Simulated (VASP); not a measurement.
Crystal: InGaO2.

```
In Ga O
1.0
     3.79796    0.00000    0.00000
    -1.89898    3.28913    0.00000
     0.00000    0.00000    4.80923
In Ga O
1 1 2
Direct
  0.66667 0.33333 0.50000
  0.33333 0.66667 0.00000
  0.00000 0.00000 0.25019
  0.00000 0.00000 0.74981
```

The cell was built by a generator and needn't be a form met in nature.

| Quantity | Value |
| --- | --- |
| Program | VASP 6.6.1 |
| Task | relaxation of cell and atoms |
| Functional | PBE |
| Potentials or basis | VASP PAW PBE potentials, release 64 (In_d, Ga_d, O) |
| Cutoff | 520 eV |
| k mesh | 5 × 5 × 3 |
| Occupations | gaussian, width 0.15 eV |
| Spin | no spin polarisation |

At the start: pressure -4.7 GPa; volume 15.02 Å³/atom.

Where does the relaxation end?

Over 17 steps the energy falls by 514.0 meV/atom and the volume is 13.98 Å³/atom (-6.9 %); space group P-6m2 (No. 187, to 0.05 Å).

Step by step:
```
step  energy change (eV)  largest force (eV/Å)  pressure (GPa)  volume (Å³)
   1              0.0000                0.0915           -4.66        60.08
   2             -1.0281                0.3410           -0.42        56.06
   3             -0.0285                0.1734           43.03        42.13
   4             -1.4423                0.6730           10.56        50.94
   5             -1.6712                1.4535           -4.21        56.60
   6             -1.7142                1.3269           -0.78        55.04
   7             -1.9021                1.0687           -2.64        56.14
   8             -2.0182                0.5654           -3.52        57.23
   9             -1.8205                1.7630           -2.59        59.41
  10             -2.0368                0.2314           -3.25        57.61
  11             -2.0374                0.1287           -3.35        57.72
  12             -2.0091                0.6722            5.09        54.23
  13             -2.0533                0.1379           -0.58        56.41
  14             -2.0534                0.1598            0.27        56.31
  15             -2.0534                0.1462           -0.67        56.38
  16             -2.0534                0.1510           -0.17        56.34
  17             -2.0560                0.0130            0.01        55.93
```

Final structure:
```xyz
4
Lattice="3.2319 0.0000 0.0000 -1.6160 2.7989 0.0000 0.0000 0.0000 6.1826" Properties=species:S:1:pos:R:3 pbc="T T T"
In    1.6160    0.9330    3.0913
Ga    0.0000    1.8659    0.0000
O     0.0000    0.0000    1.8187
O     0.0000    0.0000    4.3639
```

Caveat: the k mesh is coarse (spacing up to 0.44 Å⁻¹), so the values aren't converged.

The PBE cell relaxation behind this (4 atoms in its input) took 64 s of wall time on one MPI rank of Intel Xeon 6975P-C (Granite Rapids). The command was `mpirun -np 1 vasp_std > vasp.out`. The host was shared with other jobs.
